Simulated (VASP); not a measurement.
Given:

```yaml
crystal:
  lattice:
    - [1.48979, -2.58039, 0.00000]
    - [1.48979, 2.58039, 0.00000]
    - [0.00000, 0.00000, 3.23939]
  atoms:
    - { symbol: Al, position: [0.00000, 0.00000, 0.00000] }
    - { symbol: B, position: [0.33333, 0.66667, 0.50000] }
    - { symbol: B, position: [0.66667, 0.33333, 0.50000] }
```

Method: PBE GGA with D4 dispersion, VASP's PBE PAW potentials (set 64) (plane waves; VASP 6.6.1). Settings: 520 eV cut-off, 13×13×11 Γ-centred mesh, tetrahedra with Blöchl corrections, potentials Al B.

Q: Predict the energy per atom (σ→0), band gap (on the k-mesh) with the smallest direct gap where there is one.

A: 
band gap (on the k-mesh): none (metal, semimetal or under 0.01 eV)
energy per atom (σ→0): -6.095 eV/atom

Only differences to runs with the same potentials and settings are physical.

The compound is AlB2 in the AlB2 type structure. It was relaxed first. The electron count is odd and the run is not spin-polarised, which forces a metal.
